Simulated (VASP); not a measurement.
VASP input:

### INCAR
```
SYSTEM = PtTe2
PREC = Accurate
ENCUT = 400
EDIFF = 1E-6
NELM = 25
ALGO = VeryFast
LREAL = .FALSE.
LASPH = .TRUE.
ISMEAR = 1
SIGMA = 0.1
GGA = PE
LMAXMIX = 6
LWAVE = .FALSE.
LCHARG = .FALSE.
ISIF = 2
HFSCREEN = 0.2
AEXX = 0.25
LHFCALC = .TRUE.
PRECFOCK = Fast
ISYM = 3
```

KPOINTS:
```
Automatic mesh
0
Gamma
2 2 2
0 0 0
```

File POSCAR:
```
PtTe2
1
    2.0150000000    -3.4900820000     0.0000000000
    2.0150000000     3.4900820000     0.0000000000
    0.0000000000     0.0000000000     5.2200000000
Te Pt
2 1
Direct
  0.3333330000   0.6666670000   0.2540000000
  0.6666670000   0.3333330000   0.7460000000
  0.0000000000   0.0000000000   0.0000000000
```

POTCAR, in this order: Te Pt (PBE.64 set). Program: vasp_std.

What VASP printed:

**standard output**
```
 POSCAR found type information on POSCAR TePt
 POSCAR found :  2 types and       3 ions
 Reading from existing POTCAR
 Reading from existing POTCAR
 LDA part: xc-table for (Slater+PW92), standard interpolation
 POSCAR, INCAR and KPOINTS ok, starting setup
 WAVECAR not read
 entering main loop
       N       E                     dE             d eps       ncg     rms          rms(c)
RMM:   1    -0.441663642824E+04   -0.44166E+04   -0.56607E+03    60   0.856E+02
RMM:   2    -0.455623850708E+04   -0.13960E+03   -0.13881E+03    60   0.205E+02
RMM:   3    -0.459871019985E+04   -0.42472E+02   -0.43403E+02    60   0.992E+01
RMM:   4    -0.460689018749E+04   -0.81800E+01   -0.10966E+02    60   0.637E+01
RMM:   5    -0.460848014255E+04   -0.15900E+01   -0.33416E+01    60   0.326E+01
RMM:   6    -0.460910230467E+04   -0.62216E+00   -0.12936E+01    60   0.195E+01
RMM:   7    -0.460935874364E+04   -0.25644E+00   -0.69441E+00    60   0.130E+01
RMM:   8    -0.460954653582E+04   -0.18779E+00   -0.47951E+00    60   0.103E+01
RMM:   9    -0.460964014561E+04   -0.93610E-01   -0.35357E+00   196   0.849E+00
RMM:  10    -0.460974825763E+04   -0.10811E+00   -0.15163E+00   195   0.546E+00
RMM:  11    -0.460975862463E+04   -0.10367E-01   -0.11129E+00   200   0.500E+00
RMM:  12    -0.460976931583E+04   -0.10691E-01   -0.94715E-01   199   0.473E+00    0.108E+02
RMM:  13     0.494434575125E+02    0.46592E+04   -0.50409E+01   240   0.443E+01    0.331E+01
RMM:  14     0.498052989775E+02    0.36184E+00   -0.21426E+01   224   0.265E+01    0.152E+01
RMM:  15     0.518927654611E+02    0.20875E+01   -0.40095E+00   204   0.113E+01    0.989E+00
RMM:  16     0.514379884766E+02   -0.45478E+00   -0.10512E+00   185   0.501E+00    0.468E+00
RMM:  17     0.516088986329E+02    0.17091E+00   -0.10773E+00   195   0.470E+00    0.261E+00
RMM:  18     0.515287568031E+02   -0.80142E-01   -0.94563E-01   202   0.406E+00    0.106E+00
RMM:  19     0.516087763224E+02    0.80020E-01   -0.10113E+00   199   0.450E+00    0.905E-01
RMM:  20     0.515469982484E+02   -0.61778E-01   -0.96274E-01   204   0.396E+00    0.320E-01
RMM:  21     0.516035540268E+02    0.56556E-01   -0.99364E-01   202   0.438E+00    0.434E-01
RMM:  22     0.515533258088E+02   -0.50228E-01   -0.96403E-01   207   0.394E+00    0.332E-01
RMM:  23     0.516012622281E+02    0.47936E-01   -0.99443E-01   207   0.435E+00    0.321E-01
RMM:  24     0.515543875663E+02   -0.46875E-01   -0.95559E-01   204   0.392E+00    0.356E-01
RMM:  25     0.516021636993E+02    0.47776E-01   -0.10097E+00   210   0.437E+00

 -----------------------------------------------------------------------------
|                                                                             |
|           W    W    AA    RRRRR   N    N  II  N    N   GGGG   !!!           |
|           W    W   A  A   R    R  NN   N  II  NN   N  G    G  !!!           |
|           W    W  A    A  R    R  N N  N  II  N N  N  G       !!!           |
|           W WW W  AAAAAA  RRRRR   N  N N  II  N  N N  G  GGG   !            |
|           WW  WW  A    A  R   R   N   NN  II  N   NN  G    G                |
|           W    W  A    A  R    R  N    N  II  N    N   GGGG   !!!           |
|                                                                             |
|     The electronic self-consistency was not achieved in the given           |
|     number of steps (NELM). The forces and other quantities evaluated       |
|     might not be reliable so examine the results carefully. If you find     |
|     spurious results, we suggest increasing NELM, if you were close to      |
|     convergence or switching to a different ALGO or adjusting the           |
|     density mixing parameters otherwise.                                    |
|                                                                             |
 -----------------------------------------------------------------------------

   1 F= 0.51602164E+02 E0= 0.51605275E+02  d E =-.933397E-02
```

**OUTCAR**
```
------------------------ aborting loop EDIFF was not reached (unconverged)  ----------------------------
  FORCE on cell =-STRESS in cart. coord.  units (eV):
  Direction    XX          YY          ZZ          XY          YZ          ZX
  --------------------------------------------------------------------------------------
  Total      -15.5142270    -15.5142237    -16.9925693      0.0000000     -0.0000000      0.0000000
  in kB     -338.5552434   -338.5551702   -370.8159893      0.0000000     -0.0000000      0.0000000
  external PRESSURE =    -349.3088010 kB  Pullay stress =       0.0000000 kB
  volume of cell :       73.42
      direct lattice vectors                 reciprocal lattice vectors
     2.015000000 -3.490082000  0.000000000     0.248138958 -0.143263110  0.000000000
     2.015000000  3.490082000  0.000000000     0.248138958  0.143263110  0.000000000
     0.000000000  0.000000000  5.220000000     0.000000000  0.000000000  0.191570881
  FREE ENERGIE OF THE ION-ELECTRON SYSTEM (eV)
  ---------------------------------------------------
  free  energy   TOTEN  =        51.6021636993 eV

  energy  without entropy=       51.6114976712  energy(sigma->0) =       51.60527502

  exchange ACFDT corr.  =        -0.04067699  see jH, gK, PRB 81, 115126
```
(Selected blocks of OUTCAR.)

Problem. Read the log: what went wrong, and how is it fixed?

Solution. The cause: a hybrid functional was run with ALGO = VeryFast. Convergence was not reached. Against the sound run, the energy per atom (σ→0) goes up by 22.658 eV/atom; the pressure falls by 36.83 GPa. To mend it, set ALGO = Normal.

The mended run (HSE06 screened hybrid, plane waves, VASP's PBE PAW potentials (set 64)) converges, and its OSZICAR ends with
```
   1 F= -.16372162E+02 E0= -.16369051E+02  d E =-.933397E-02
```

The compound is PtTe2 in the 1T layered structure. The cell was not relaxed at this level.
